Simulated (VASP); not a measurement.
All values below come from LDA (Ceperley-Alder, Perdew-Zunger), VASP's LDA PAW potentials (set 64) (plane waves; VASP).

The input files of a VASP run:

File POSCAR:
```
MgCoF6
1
    2.5092000000     1.4486870000     4.4313770000
   -2.5092000000     1.4486870000     4.4313770000
    0.0000000000    -2.8973750000     4.4313770000
Mg Co F
1 1 6
Direct
  0.5000000000   0.5000000000   0.5000000000
  0.0000000000   0.0000000000   0.0000000000
  0.8736100000   0.2401970000   0.6456400000
  0.1263900000   0.7598030000   0.3543600000
  0.6456400000   0.8736100000   0.2401970000
  0.3543600000   0.1263900000   0.7598030000
  0.2401970000   0.6456400000   0.8736100000
  0.7598030000   0.3543600000   0.1263900000
```

### INCAR
```
# general
SYSTEM =MgCoF6
PREC   =Accurate
ENCUT  =400
LREAL  =F   # projection in real space or not
LASPH  =T

# electronic loop
EDIFF  =1E-6
NELM   =100   # most electronic steps
ALGO   =Normal   # blocked Davidson
LMAXMIX=4   # l cut-off of mixed one-centre charges

# smearing
ISMEAR =-1   # Fermi-Dirac
SIGMA  =0.01   # width (eV)

# spin
ISPIN  =2   # spin-polarised

# ions
ISIF   =2   # forces and stress, cell fixed

# output
LWAVE  =F
LCHARG =F
LORBIT =11
```

KPOINTS:
```
Automatic mesh
0
Gamma
  3 3 3
```

POTCAR, in this order: Mg Co F (LDA.64 set). Program: vasp_std. The INCAR's line for the spin-polarised start is left out here.

Output of the run:

### OSZICAR
```
...
DAV:  12    -0.417664417787E+02    0.21791E+00   -0.10085E-01   968   0.606E+00    0.641E+00
DAV:  13    -0.416550586190E+02    0.11138E+00   -0.18546E-01   934   0.751E+00    0.110E+01
DAV:  14    -0.416890801914E+02   -0.34022E-01   -0.22921E-02  1056   0.212E+00    0.952E+00
DAV:  15    -0.417894463848E+02   -0.10037E+00   -0.14282E-01   968   0.909E+00    0.219E+00
DAV:  16    -0.418167200121E+02   -0.27274E-01   -0.40687E-02  1095   0.363E+00    0.607E+00
DAV:  17    -0.418963609384E+02   -0.79641E-01   -0.82369E-02  1013   0.760E+00    0.103E+01
DAV:  18    -0.420865644665E+02   -0.19020E+00   -0.74288E-02  1063   0.445E+00    0.149E+01
DAV:  19    -0.420771229836E+02    0.94415E-02   -0.98139E-03   863   0.703E-01    0.151E+01
DAV:  20    -0.420823021833E+02   -0.51792E-02   -0.22229E-04  1160   0.220E-01    0.148E+01
DAV:  21    -0.420659587176E+02    0.16343E-01   -0.25987E-04   983   0.322E-01    0.152E+01
DAV:  22    -0.420477843704E+02    0.18174E-01   -0.15934E-03  1064   0.412E-01    0.152E+01
DAV:  23    -0.420411734961E+02    0.66109E-02   -0.32402E-04   943   0.265E-01    0.153E+01
DAV:  24    -0.420607238549E+02   -0.19550E-01   -0.32108E-03   960   0.493E-01    0.151E+01
DAV:  25    -0.419850480558E+02    0.75676E-01   -0.46099E-03  1000   0.133E+00    0.140E+01
DAV:  26    -0.417880690331E+02    0.19698E+00   -0.12912E-01   934   0.747E+00    0.297E+00
DAV:  27    -0.417759518016E+02    0.12117E-01   -0.87652E-02  1005   0.604E+00    0.240E+00
DAV:  28    -0.417547071203E+02    0.21245E-01   -0.15724E-02  1088   0.165E+00    0.324E+00
DAV:  29    -0.417246321123E+02    0.30075E-01   -0.38770E-03  1012   0.140E+00    0.470E+00
DAV:  30    -0.417569770152E+02   -0.32345E-01   -0.57255E-03   984   0.163E+00    0.319E+00
DAV:  31    -0.417745047207E+02   -0.17528E-01   -0.52798E-03  1062   0.141E+00    0.196E+00
DAV:  32    -0.417802109865E+02   -0.57063E-02   -0.20715E-03  1086   0.137E+00    0.101E+00
DAV:  33    -0.417756968693E+02    0.45141E-02   -0.29935E-03  1054   0.123E+00    0.133E+00
DAV:  34    -0.417789446628E+02   -0.32478E-02   -0.12420E-03  1021   0.732E-01    0.756E-01
DAV:  35    -0.417811533991E+02   -0.22087E-02   -0.68488E-04  1094   0.663E-01    0.112E+00
DAV:  36    -0.417807840757E+02    0.36932E-03   -0.17199E-04  1015   0.206E-01    0.972E-01
DAV:  37    -0.417809353564E+02   -0.15128E-03   -0.80496E-05  1032   0.148E-01    0.992E-01
DAV:  38    -0.417818364076E+02   -0.90105E-03   -0.58770E-05   943   0.216E-01    0.149E+00
DAV:  39    -0.417822958858E+02   -0.45948E-03   -0.64536E-05  1056   0.198E-01    0.164E+00
DAV:  40    -0.417822796189E+02    0.16267E-04   -0.15595E-05   800   0.239E-02    0.164E+00
DAV:  41    -0.417822723637E+02    0.72552E-05   -0.91900E-08   461   0.507E-03    0.164E+00
DAV:  42    -0.417822628369E+02    0.95268E-05   -0.61553E-07   426   0.591E-03    0.161E+00
DAV:  43    -0.417816973808E+02    0.56546E-03   -0.16918E-05   822   0.116E-01    0.124E+00
DAV:  44    -0.417814593589E+02    0.23802E-03   -0.15375E-05   935   0.845E-02    0.114E+00
DAV:  45    -0.417817620981E+02   -0.30274E-03   -0.14750E-05   983   0.914E-02    0.125E+00
DAV:  46    -0.417816279080E+02    0.13419E-03   -0.57890E-06   827   0.322E-02    0.115E+00
DAV:  47    -0.417814575982E+02    0.17031E-03   -0.80706E-06   784   0.617E-02    0.105E+00
DAV:  48    -0.417813010572E+02    0.15654E-03   -0.77845E-06   788   0.637E-02    0.998E-01
DAV:  49    -0.417811227819E+02    0.17828E-03   -0.10060E-05   909   0.736E-02    0.950E-01
DAV:  50    -0.417810604392E+02    0.62343E-04   -0.42258E-06   742   0.300E-02    0.939E-01
DAV:  51    -0.417812969561E+02   -0.23652E-03   -0.20624E-05   983   0.121E-01    0.967E-01
DAV:  52    -0.417810774540E+02    0.21950E-03   -0.18627E-05  1000   0.117E-01    0.964E-01
DAV:  53    -0.417814883622E+02   -0.41091E-03   -0.54381E-05   965   0.199E-01    0.101E+00
DAV:  54    -0.417815629048E+02   -0.74543E-04   -0.88909E-06  1118   0.393E-02    0.102E+00
DAV:  55    -0.417811865527E+02    0.37635E-03   -0.48697E-05  1005   0.179E-01    0.973E-01
DAV:  56    -0.417805182936E+02    0.66826E-03   -0.19490E-04  1011   0.364E-01    0.970E-01
DAV:  57    -0.417809341924E+02   -0.41590E-03   -0.56488E-05  1003   0.186E-01    0.101E+00
DAV:  58    -0.417810709461E+02   -0.13675E-03   -0.61916E-06   902   0.551E-02    0.104E+00
DAV:  59    -0.417810497118E+02    0.21234E-04   -0.79020E-07   445   0.179E-02    0.104E+00
DAV:  60    -0.417817182918E+02   -0.66858E-03   -0.13613E-04  1020   0.302E-01    0.115E+00
DAV:  61    -0.417814604558E+02    0.25784E-03   -0.17139E-05  1158   0.543E-02    0.959E-01
DAV:  62    -0.417817969694E+02   -0.33651E-03   -0.30269E-05   998   0.133E-01    0.104E+00
DAV:  63    -0.417816213067E+02    0.17566E-03   -0.10618E-05   941   0.849E-02    0.101E+00
DAV:  64    -0.417811030020E+02    0.51830E-03   -0.92320E-05  1034   0.240E-01    0.950E-01
DAV:  65    -0.417799690009E+02    0.11340E-02   -0.58742E-04  1026   0.589E-01    0.106E+00
DAV:  66    -0.417773007545E+02    0.26682E-02   -0.19442E-03  1035   0.107E+00    0.167E+00
DAV:  67    -0.417737325298E+02    0.35682E-02   -0.18997E-03  1125   0.976E-01    0.257E+00
DAV:  68    -0.417693753252E+02    0.43572E-02   -0.12652E-03  1067   0.801E-01    0.343E+00
DAV:  69    -0.417650171685E+02    0.43582E-02   -0.82469E-04  1149   0.621E-01    0.413E+00
DAV:  70    -0.417618373340E+02    0.31798E-02   -0.41982E-04  1220   0.386E-01    0.458E+00
DAV:  71    -0.417457643763E+02    0.16073E-01   -0.43311E-03  1019   0.173E+00    0.649E+00
DAV:  72    -0.417341403806E+02    0.11624E-01   -0.20113E-03  1159   0.879E-01    0.750E+00
DAV:  73    -0.417296731136E+02    0.44673E-02   -0.51091E-04  1183   0.294E-01    0.786E+00
DAV:  74    -0.417343109524E+02   -0.46378E-02   -0.29899E-04  1030   0.343E-01    0.749E+00
DAV:  75    -0.417433193886E+02   -0.90084E-02   -0.89021E-04  1042   0.698E-01    0.666E+00
DAV:  76    -0.417438619729E+02   -0.54258E-03   -0.11740E-04   892   0.699E-02    0.666E+00
DAV:  77    -0.417449273253E+02   -0.10654E-02   -0.13830E-05  1022   0.979E-02    0.655E+00
DAV:  78    -0.417560327044E+02   -0.11105E-01   -0.19182E-03  1018   0.108E+00    0.530E+00
DAV:  79    -0.417698864402E+02   -0.13854E-01   -0.59083E-03  1044   0.185E+00    0.320E+00
DAV:  80    -0.417782053055E+02   -0.83189E-02   -0.71794E-03  1069   0.196E+00    0.139E+00
DAV:  81    -0.417831751800E+02   -0.49699E-02   -0.62951E-03  1045   0.186E+00    0.211E+00
DAV:  82    -0.417833839923E+02   -0.20881E-03   -0.17458E-03   833   0.257E-01    0.210E+00
DAV:  83    -0.417836058526E+02   -0.22186E-03   -0.21265E-05  1168   0.827E-02    0.218E+00
DAV:  84    -0.417835837935E+02    0.22059E-04   -0.24234E-06   712   0.109E-02    0.218E+00
DAV:  85    -0.417839420528E+02   -0.35826E-03   -0.21886E-05  1038   0.120E-01    0.227E+00
DAV:  86    -0.417842795860E+02   -0.33753E-03   -0.22152E-05  1087   0.108E-01    0.237E+00
DAV:  87    -0.417842852512E+02   -0.56652E-05   -0.41351E-06   639   0.135E-02    0.237E+00
DAV:  88    -0.417841767735E+02    0.10848E-03   -0.12960E-06   511   0.308E-02    0.234E+00
DAV:  89    -0.417842870618E+02   -0.11029E-03   -0.16084E-06   532   0.359E-02    0.237E+00
DAV:  90    -0.417843232095E+02   -0.36148E-04   -0.55591E-07   414   0.147E-02    0.238E+00
DAV:  91    -0.417847025148E+02   -0.37931E-03   -0.25997E-05  1046   0.120E-01    0.247E+00
DAV:  92    -0.417845424399E+02    0.16007E-03   -0.36110E-06   716   0.458E-02    0.243E+00
DAV:  93    -0.417844021358E+02    0.14030E-03   -0.28843E-06   758   0.418E-02    0.239E+00
DAV:  94    -0.417841536375E+02    0.24850E-03   -0.10081E-05   995   0.797E-02    0.232E+00
DAV:  95    -0.417840621345E+02    0.91503E-04   -0.27845E-06   668   0.317E-02    0.229E+00
DAV:  96    -0.417848655166E+02   -0.80338E-03   -0.86448E-05   963   0.249E-01    0.250E+00
DAV:  97    -0.417849553504E+02   -0.89834E-04   -0.11497E-05   983   0.384E-02    0.254E+00
DAV:  98    -0.417849058064E+02    0.49544E-04   -0.89793E-07   467   0.121E-02    0.252E+00
DAV:  99    -0.417847419525E+02    0.16385E-03   -0.27362E-06   658   0.441E-02    0.248E+00
DAV: 100    -0.417842450864E+02    0.49687E-03   -0.32074E-05  1035   0.145E-01
   1 F= -.41784245E+02 E0= -.41781156E+02  d E =-.617819E-02  mag=     4.7411
```

OUTCAR:
```
------------------------ aborting loop EDIFF was not reached (unconverged)  ----------------------------
  FORCE on cell =-STRESS in cart. coord.  units (eV):
  Direction    XX          YY          ZZ          XY          YZ          ZX
  --------------------------------------------------------------------------------------
  Total       -8.2711169     -8.2711173     -8.5481386      0.0000000      0.0000006      0.0000000
  in kB     -137.1118057   -137.1118129   -141.7040438      0.0000003      0.0000107      0.0000000
  external PRESSURE =    -138.6425541 kB  Pullay stress =       0.0000000 kB
  volume of cell :       96.65
      direct lattice vectors                 reciprocal lattice vectors
     2.509200000  1.448687000  4.431377000     0.199266699  0.115046679  0.075221172
    -2.509200000  1.448687000  4.431377000    -0.199266699  0.115046679  0.075221172
     0.000000000 -2.897375000  4.431377000     0.000000000 -0.230093358  0.075221146
 POSITION                                       TOTAL-FORCE (eV/Angst)
 -----------------------------------------------------------------------------------
      0.00000     -0.00000      6.64707         0.000000     -0.000000      0.000000
      0.00000      0.00000      0.00000         0.000000      0.000000      0.000000
      1.58936     -0.25710      7.79677        -0.038727     -0.101862      0.009194
     -1.58936      0.25710      5.49736         0.038727      0.101862     -0.009194
     -0.57202      1.50498      7.79677         0.107579      0.017392      0.009194
      0.57202     -1.50498      5.49736        -0.107579     -0.017392     -0.009194
     -1.01734     -1.24788      7.79677        -0.068852      0.084469      0.009194
      1.01734      1.24787      5.49736         0.068852     -0.084469     -0.009194
 -----------------------------------------------------------------------------------
    total drift:                               -0.000000      0.000000     -0.000000
  FREE ENERGIE OF THE ION-ELECTRON SYSTEM (eV)
  ---------------------------------------------------
  free  energy   TOTEN  =       -41.7842450864 eV

  energy  without entropy=      -41.7780668916  energy(sigma->0) =      -41.78115599

 total charge

# of ion       s       p       d       tot
------------------------------------------
    1        0.126   0.162   0.076   0.363
    2        0.417   0.687   6.876   7.981
    3        1.765   4.329   0.000   6.093
    4        1.765   4.329   0.000   6.093
    5        1.765   4.329   0.000   6.093
    6        1.765   4.329   0.000   6.093
    7        1.765   4.329   0.000   6.093
    8        1.765   4.329   0.000   6.093
--------------------------------------------------
tot         11.131  26.822   6.952  44.906

 magnetization (x)

# of ion       s       p       d       tot
------------------------------------------
    1        0.004   0.006   0.002   0.012
    2        0.000   0.004   3.070   3.075
    3        0.005   0.212   0.000   0.216
    4        0.005   0.212   0.000   0.216
    5        0.005   0.212   0.000   0.216
    6        0.005   0.212   0.000   0.216
    7        0.005   0.212   0.000   0.216
    8        0.005   0.212   0.000   0.216
--------------------------------------------------
tot          0.031   1.280   3.072   4.384
```
(Selected blocks of OUTCAR.)

### stdout
```
...
DAV:  81    -0.417831751800E+02   -0.49699E-02   -0.62951E-03  1045   0.186E+00    0.211E+00
DAV:  82    -0.417833839923E+02   -0.20881E-03   -0.17458E-03   833   0.257E-01    0.210E+00
DAV:  83    -0.417836058526E+02   -0.22186E-03   -0.21265E-05  1168   0.827E-02    0.218E+00
DAV:  84    -0.417835837935E+02    0.22059E-04   -0.24234E-06   712   0.109E-02    0.218E+00
DAV:  85    -0.417839420528E+02   -0.35826E-03   -0.21886E-05  1038   0.120E-01    0.227E+00
DAV:  86    -0.417842795860E+02   -0.33753E-03   -0.22152E-05  1087   0.108E-01    0.237E+00
DAV:  87    -0.417842852512E+02   -0.56652E-05   -0.41351E-06   639   0.135E-02    0.237E+00
DAV:  88    -0.417841767735E+02    0.10848E-03   -0.12960E-06   511   0.308E-02    0.234E+00
DAV:  89    -0.417842870618E+02   -0.11029E-03   -0.16084E-06   532   0.359E-02    0.237E+00
DAV:  90    -0.417843232095E+02   -0.36148E-04   -0.55591E-07   414   0.147E-02    0.238E+00
DAV:  91    -0.417847025148E+02   -0.37931E-03   -0.25997E-05  1046   0.120E-01    0.247E+00
DAV:  92    -0.417845424399E+02    0.16007E-03   -0.36110E-06   716   0.458E-02    0.243E+00
DAV:  93    -0.417844021358E+02    0.14030E-03   -0.28843E-06   758   0.418E-02    0.239E+00
DAV:  94    -0.417841536375E+02    0.24850E-03   -0.10081E-05   995   0.797E-02    0.232E+00
DAV:  95    -0.417840621345E+02    0.91503E-04   -0.27845E-06   668   0.317E-02    0.229E+00
DAV:  96    -0.417848655166E+02   -0.80338E-03   -0.86448E-05   963   0.249E-01    0.250E+00
DAV:  97    -0.417849553504E+02   -0.89834E-04   -0.11497E-05   983   0.384E-02    0.254E+00
DAV:  98    -0.417849058064E+02    0.49544E-04   -0.89793E-07   467   0.121E-02    0.252E+00
DAV:  99    -0.417847419525E+02    0.16385E-03   -0.27362E-06   658   0.441E-02    0.248E+00
DAV: 100    -0.417842450864E+02    0.49687E-03   -0.32074E-05  1035   0.145E-01

 -----------------------------------------------------------------------------
|                                                                             |
|           W    W    AA    RRRRR   N    N  II  N    N   GGGG   !!!           |
|           W    W   A  A   R    R  NN   N  II  NN   N  G    G  !!!           |
|           W    W  A    A  R    R  N N  N  II  N N  N  G       !!!           |
|           W WW W  AAAAAA  RRRRR   N  N N  II  N  N N  G  GGG   !            |
|           WW  WW  A    A  R   R   N   NN  II  N   NN  G    G                |
|           W    W  A    A  R    R  N    N  II  N    N   GGGG   !!!           |
|                                                                             |
|     The electronic self-consistency was not achieved in the given           |
|     number of steps (NELM). The forces and other quantities evaluated       |
|     might not be reliable so examine the results carefully. If you find     |
|     spurious results, we suggest increasing NELM, if you were close to      |
|     convergence or switching to a different ALGO or adjusting the           |
|     density mixing parameters otherwise.                                    |
|                                                                             |
 -----------------------------------------------------------------------------

   1 F= -.41784245E+02 E0= -.41781156E+02  d E =-.617819E-02  mag=     4.7411
```

The run did not converge; its last values are not results.

At this cut-off the stress carries a Pulay error, which pulls relaxed volumes low.  The run has a spin-polarised start. Other spin orders were not tried in this run.

The structure comes from a computed database's MgCoF6 entry; how it stands against other phases isn't given here. The cell was not relaxed at this level. The k-mesh is coarse (spacing up to 0.51 per Å, 2π included), so the numbers may not be converged in it. The run is one of a series of settings (KPOINTS 3×3×3 Γ-centred mesh against the base run), some of them coarse on purpose.
